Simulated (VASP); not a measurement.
Level of theory: HSE06 screened hybrid, VASP's PBE PAW potentials (set 64) (plane waves; VASP).

VASP input:

**KPOINTS**
```
Automatic mesh
0
Gamma
1 1 1
0 0 0
```

### INCAR
```
! general
SYSTEM    =  AlZn35O36
PREC      =  Normal
ENCUT     =  400   ! plane-wave cut-off (eV)
LREAL     =  Auto   ! projection in real space or not
LASPH     =  .TRUE.
ISYM      =  0
NELECT    =  641.0

! electronic loop
EDIFF     =  1E-5
NELM      =  50
NELMIN    =  4
ALGO      =  Normal   ! blocked Davidson
LMAXMIX   =  4

! smearing
ISMEAR    =  0   ! Gaussian
SIGMA     =  0.05   ! width (eV)

! functional
GGA       =  PE   ! PBE
LHFCALC   =  .TRUE.
AEXX      =  0.25
HFSCREEN  =  0.2   ! 1/Angstrom
PRECFOCK  =  Fast

! spin
ISPIN     =  2
MAGMOM    =  72*0.0139
NUPDOWN   =  1

! ions
ISIF      =  0

! output
LWAVE     =  .FALSE.
LCHARG    =  .FALSE.
LORBIT    =  10
```

### POSCAR
```
AlZn35O36
1
    4.9323206951    -8.5430314022     0.0000000000
    4.9323206951     8.5430314022     0.0000000000
    0.0000000000     0.0000000000    10.5847754187
Zn O Al
35 36 1
Direct
  0.2220273845   0.1107184859   0.2506478268
  0.1113498544   0.2225642583   0.0005676046
  0.2221037763   0.1108332007   0.7513819089
  0.1111546797   0.2216234957   0.5006798493
  0.2227420563   0.4447256510   0.2503347092
  0.1113237698   0.5554830947   0.0005615383
  0.2218368935   0.4443104975   0.7506730742
  0.1109903575   0.5561326020   0.5006731598
  0.2220224697   0.7779500346   0.2506517933
  0.1110972461   0.8888709079   0.0002658730
  0.2221438604   0.7779442351   0.7514209896
  0.1109711557   0.8886788464   0.5002939800
  0.5560918039   0.1113549848   0.2506075494
  0.4445898872   0.2226035479   0.0006881872
  0.5554098390   0.1110564871   0.7512257940
  0.4435912566   0.2215003706   0.5007189599
  0.5550789746   0.4447222342   0.2505736208
  0.4445571726   0.5556655109   0.0004478784
  0.5556424305   0.4442921087   0.7506202112
  0.5552080817   0.7770936391   0.2508325454
  0.4445979880   0.8886275164   0.0008899070
  0.5557178845   0.7781011037   0.7506311469
  0.4437611619   0.8886260290   0.5007520753
  0.8885801974   0.1113274891   0.2505973820
  0.7777629673   0.2222369054   0.0001511656
  0.8889954759   0.1110681948   0.7512168191
  0.7777397145   0.2221636415   0.5014149578
  0.8885556843   0.4439234420   0.2505899102
  0.7773751992   0.5554241690   0.0007452960
  0.8889273807   0.4446282203   0.7511124255
  0.7776558999   0.5559793689   0.5005984804
  0.8892696190   0.7779219416   0.2506671396
  0.7773744533   0.8886080142   0.0008535795
  0.8891265617   0.7778251642   0.7514394653
  0.7781326542   0.8884549164   0.5008167975
  0.2225342243   0.1118461799   0.4398869976
  0.1116696840   0.2234711999   0.1914746420
  0.2223517726   0.1112822764   0.9405106984
  0.1119030200   0.2231489216   0.6893716414
  0.2438913612   0.4552891578   0.4456831617
  0.1115977810   0.5548720826   0.1914616833
  0.2230503998   0.4448778190   0.9383323505
  0.1118113380   0.5554671137   0.6893510156
  0.2226730328   0.7772321472   0.4398767109
  0.1110814921   0.8888705636   0.1901350433
  0.2224241761   0.7777585633   0.9405423588
  0.1110865001   0.8888679557   0.6898395353
  0.5550673826   0.1107466542   0.4404188589
  0.4451563880   0.2235113256   0.1915682473
  0.5551527472   0.1108532208   0.9404818440
  0.4445802109   0.2231029919   0.6893735189
  0.5439865770   0.4551771249   0.4457724122
  0.4443807270   0.5555931249   0.1906030126
  0.5551761958   0.4448169274   0.9382683309
  0.4443148283   0.5555565985   0.6706902055
  0.5444463989   0.7555489068   0.4459722530
  0.4451829158   0.8882294435   0.1917367584
  0.5551992915   0.7770625641   0.9382778910
  0.4445786584   0.8881991276   0.6893913403
  0.8889244335   0.1106657906   0.4404428194
  0.7777569537   0.2222265601   0.1898595463
  0.8890109479   0.1108525899   0.9404869436
  0.7777746024   0.2222450931   0.6907267453
  0.8887939417   0.4448061808   0.4404217418
  0.7763025125   0.5547845285   0.1916009786
  0.8890211043   0.4448155154   0.9403887244
  0.7767824915   0.5553889760   0.6893017399
  0.8878386058   0.7771022234   0.4398813653
  0.7763295470   0.8881608595   0.1917136668
  0.8886623493   0.7776607289   0.9405837399
  0.7769450407   0.8881709457   0.6894518273
  0.4440265740   0.5553017078   0.5004280483
```

POTCAR, in this order: Zn O Al (PBE.64 set). Program: vasp_gam. Read from the step before: WAVECAR.

Output

File OUTCAR:
```
 ion  position               nearest neighbor table
   1  0.222  0.111  0.251-  45 2.00  36 2.00  49 2.01  37 2.01
   2  0.111  0.223  0.001-  38 2.00  62 2.00  42 2.01  37 2.02
   3  0.222  0.111  0.751-  38 2.00  47 2.01  51 2.01  39 2.01
   4  0.111  0.222  0.501-  36 2.00  39 2.00  60 2.00  40 2.09
   5  0.223  0.445  0.250-  37 1.99  41 1.99  53 2.00  40 2.08
   6  0.111  0.555  0.001-  46 2.00  66 2.00  42 2.01  41 2.02
   7  0.222  0.444  0.751-  42 1.99  39 2.00  43 2.00  55 2.08
   8  0.111  0.556  0.501-  44 2.00  43 2.00  64 2.00  40 2.09
   9  0.222  0.778  0.251-  45 2.00  44 2.00  57 2.01  41 2.01
  10  0.111  0.889  0.000-  70 2.00  38 2.00  46 2.00  45 2.01
  11  0.222  0.778  0.751-  46 2.00  47 2.01  59 2.01  43 2.01
  12  0.111  0.889  0.500-  47 2.01  68 2.01  44 2.01  36 2.01
  13  0.556  0.111  0.251-  61 2.00  57 2.01  49 2.01  48 2.01
  14  0.445  0.223  0.001-  38 2.00  50 2.00  54 2.01  49 2.02
  15  0.555  0.111  0.751-  50 2.00  63 2.00  59 2.01  51 2.01
  16  0.444  0.222  0.501-  36 2.00  51 2.00  48 2.00  52 2.09
  17  0.555  0.445  0.251-  65 1.99  49 1.99  53 2.00  52 2.07
  18  0.445  0.556  0.000-  58 2.00  54 2.00  42 2.00  53 2.01
  19  0.556  0.444  0.751-  54 1.99  67 2.00  51 2.00  55 2.08
  20  0.555  0.777  0.251-  69 1.99  57 1.99  53 2.00  56 2.07
  21  0.445  0.889  0.001-  46 2.00  50 2.00  58 2.01  57 2.02
  22  0.556  0.778  0.751-  58 1.99  71 2.00  59 2.00  55 2.08
  23  0.444  0.889  0.501-  44 2.00  59 2.00  48 2.00  56 2.09
  24  0.889  0.111  0.251-  61 2.00  69 2.01  37 2.01  60 2.01
...
```

### OSZICAR
```
       N       E                     dE             d eps       ncg     rms          rms(c)
DAV:   1    -0.409469661851E+03   -0.40947E+03   -0.23320E+01  1944   0.430E+01    0.114E+01
DAV:   2    -0.409321817018E+03    0.14784E+00   -0.11448E+01  1872   0.142E+01    0.662E+00
DAV:   3    -0.409354431585E+03   -0.32615E-01   -0.93655E-01  2025   0.422E+00    0.473E+00
DAV:   4    -0.409358668371E+03   -0.42368E-02   -0.15514E-01  1746   0.103E+00    0.299E+00
DAV:   5    -0.409353990116E+03    0.46783E-02   -0.69232E-03  2016   0.438E-01    0.182E+00
DAV:   6    -0.409352012822E+03    0.19773E-02   -0.17132E-03  2268   0.177E-01    0.104E+00
DAV:   7    -0.409351486685E+03    0.52614E-03   -0.10019E-03  1800   0.785E-02    0.612E-01
DAV:   8    -0.409351289978E+03    0.19671E-03   -0.15583E-04  1656   0.432E-02    0.354E-01
DAV:   9    -0.409351223444E+03    0.66533E-04   -0.85207E-05  1719   0.229E-02    0.207E-01
DAV:  10    -0.409351195453E+03    0.27992E-04   -0.10404E-05   990   0.174E-02    0.123E-01
DAV:  11    -0.409351184300E+03    0.11153E-04   -0.17669E-05   936   0.103E-02    0.684E-02
DAV:  12    -0.409351179090E+03    0.52097E-05   -0.30863E-06   882   0.792E-03
   1 F= -.40935118E+03 E0= -.40935118E+03  d E =-.278920E-08  mag=     1.0000
```

OUTCAR:
```
------------------------ aborting loop because EDIFF is reached ----------------------------------------
  volume of cell :      892.02
      direct lattice vectors                 reciprocal lattice vectors
     4.932320695 -8.543031402  0.000000000     0.101372159 -0.058527234  0.000000000
     4.932320695  8.543031402  0.000000000     0.101372159  0.058527234  0.000000000
     0.000000000  0.000000000 10.584775419     0.000000000  0.000000000  0.094475316
  FREE ENERGIE OF THE ION-ELECTRON SYSTEM (eV)
  ---------------------------------------------------
  free  energy   TOTEN  =      -409.3511790900 eV

  energy  without entropy=     -409.3511790872  energy(sigma->0) =     -409.35117909

  exchange ACFDT corr.  =         0.00000000  see jH, gK, PRB 81, 115126

 total charge

# of ion       s       p       d       tot
------------------------------------------
    1        0.425   0.449   9.923  10.797
    2        0.431   0.443   9.919  10.793
    3        0.424   0.446   9.921  10.791
    4        0.431   0.432   9.914  10.777
    5        0.423   0.441   9.919  10.783
    6        0.431   0.443   9.919  10.793
    7        0.424   0.437   9.917  10.779
    8        0.431   0.432   9.914  10.777
    9        0.425   0.449   9.923  10.797
   10        0.432   0.449   9.922  10.803
   11        0.424   0.446   9.921  10.791
   12        0.431   0.443   9.919  10.792
   13        0.425   0.448   9.922  10.795
   14        0.431   0.443   9.919  10.793
   15        0.424   0.444   9.920  10.788
   16        0.431   0.432   9.914  10.777
   17        0.423   0.441   9.919  10.783
   18        0.437   0.448   9.920  10.805
   19        0.424   0.437   9.917  10.779
   20        0.423   0.442   9.919  10.784
   21        0.431   0.443   9.919  10.793
   22        0.424   0.437   9.917  10.778
   23        0.431   0.433   9.914  10.777
   24        0.425   0.448   9.922  10.795
   25        0.430   0.449   9.922  10.800
   26        0.424   0.443   9.920  10.788
   27        0.434   0.445   9.920  10.799
   28        0.425   0.448   9.922  10.795
   29        0.431   0.443   9.919  10.794
   30        0.424   0.444   9.920  10.788
   31        0.431   0.432   9.914  10.777
   32        0.425   0.449   9.923  10.797
   33        0.431   0.443   9.919  10.793
   34        0.424   0.445   9.921  10.791
   35        0.431   0.432   9.914  10.777
   36        1.588   3.485   0.000   5.073
   37        1.582   3.493   0.000   5.074
   38        1.587   3.485   0.000   5.072
   39        1.582   3.494   0.000   5.076
   40        1.589   3.524   0.000   5.113
   41        1.582   3.493   0.000   5.074
   42        1.590   3.481   0.000   5.071
   43        1.582   3.494   0.000   5.076
   44        1.588   3.485   0.000   5.074
   45        1.581   3.495   0.000   5.076
   46        1.587   3.485   0.000   5.072
   47        1.581   3.493   0.000   5.074
   48        1.591   3.476   0.000   5.067
   49        1.582   3.493   0.000   5.074
   50        1.587   3.485   0.000   5.072
   51        1.582   3.494   0.000   5.076
   52        1.589   3.524   0.000   5.114
   53        1.582   3.499   0.000   5.081
   54        1.590   3.481   0.000   5.071
   55        1.584   3.536   0.000   5.119
   56        1.589   3.524   0.000   5.114
   57        1.582   3.493   0.000   5.075
   58        1.590   3.481   0.000   5.071
   59        1.582   3.494   0.000   5.076
   60        1.591   3.476   0.000   5.067
   61        1.582   3.496   0.000   5.077
   62        1.587   3.485   0.000   5.072
   63        1.582   3.494   0.000   5.076
   64        1.591   3.476   0.000   5.067
   65        1.582   3.493   0.000   5.074
   66        1.587   3.485   0.000   5.072
   67        1.582   3.494   0.000   5.076
   68        1.588   3.485   0.000   5.074
   69        1.582   3.493   0.000   5.074
   70        1.587   3.485   0.000   5.072
   71        1.582   3.494   0.000   5.076
   72        0.404   0.434   0.000   0.837
--------------------------------------------------
tot         72.440 141.658 347.172 561.270

 magnetization (x)

# of ion       s       p       d       tot
------------------------------------------
    1       -0.000  -0.000  -0.000  -0.001
    2        0.011   0.002  -0.000   0.012
    3        0.000  -0.000  -0.000  -0.001
    4        0.013   0.003  -0.001   0.016
    5       -0.000  -0.000  -0.000  -0.001
    6        0.011   0.002  -0.000   0.012
    7        0.003  -0.000  -0.000   0.002
    8        0.013   0.003  -0.001   0.016
    9       -0.000  -0.000  -0.000  -0.001
   10        0.010   0.002  -0.000   0.012
   11        0.000  -0.000  -0.000  -0.001
   12        0.010   0.002  -0.000   0.012
   13        0.000  -0.000  -0.000  -0.000
...
```
(Selected blocks of OUTCAR.)

File OUTCAR:
```
 val. band max:        4.2639299260   @ k =   0.0000   0.0000   0.0000

 cond. band min:       4.6655443356   @ k =   0.0000   0.0000   0.0000


 Fermi energy:         4.4647375902

 spin component 1

 k-point     1 :       0.0000    0.0000    0.0000
  band No.  band energies     occupation
      1     -19.9267      1.00000
      2     -19.3632      1.00000
      3     -19.3620      1.00000
      4     -19.3585      1.00000
      5     -19.3431      1.00000
      6     -19.1212      1.00000
      7     -19.0495      1.00000
      8     -19.0246      1.00000
      9     -19.0237      1.00000
     10     -18.9966      1.00000
     11     -18.9465      1.00000
     12     -18.9457      1.00000
     13     -18.9079      1.00000
     14     -18.8306      1.00000
     15     -18.8296      1.00000
     16     -18.8233      1.00000
     17     -18.8223      1.00000
     18     -18.8076      1.00000
     19     -18.8041      1.00000
     20     -18.8038      1.00000
     21     -18.7975      1.00000
     22     -18.7731      1.00000
     23     -18.7639      1.00000
     24     -18.7635      1.00000
     25     -18.7212      1.00000
     26     -18.6763      1.00000
     27     -18.6618      1.00000
     28     -18.6510      1.00000
     29     -18.6502      1.00000
     30     -18.6497      1.00000
     31     -18.6279      1.00000
     32     -18.6121      1.00000
     33     -18.6115      1.00000
     34     -18.5937      1.00000
     35     -18.5934      1.00000
     36     -18.5851      1.00000
     37      -7.2171      1.00000
     38      -7.0040      1.00000
     39      -6.9485      1.00000
     40      -6.9481      1.00000
     41      -6.9313      1.00000
     42      -6.9310      1.00000
     43      -6.9179      1.00000
     44      -6.9177      1.00000
     45      -6.9032      1.00000
     46      -6.8864      1.00000
     47      -6.8827      1.00000
     48      -6.8827      1.00000
     49      -6.8777      1.00000
...
```

The cell is charged, with a uniform compensating background. The supercell is sampled at Γ alone, which is coarse: total energies, pressure and levels can be off, energies of defects by several tenths of an eV.

The cell is a supercell with a defect, built from ZnO (wurtzite): Al_Zn, charge -2. Al on a Zn site is a shallow donor, so at this charge three electrons fill conduction-band states spread over the cell, not a localised defect level. The printed "val. band max" and "cond. band min" are just the highest filled and lowest empty of these levels, not the band edges of ZnO. The cell's shape comes from a PBE relaxation.
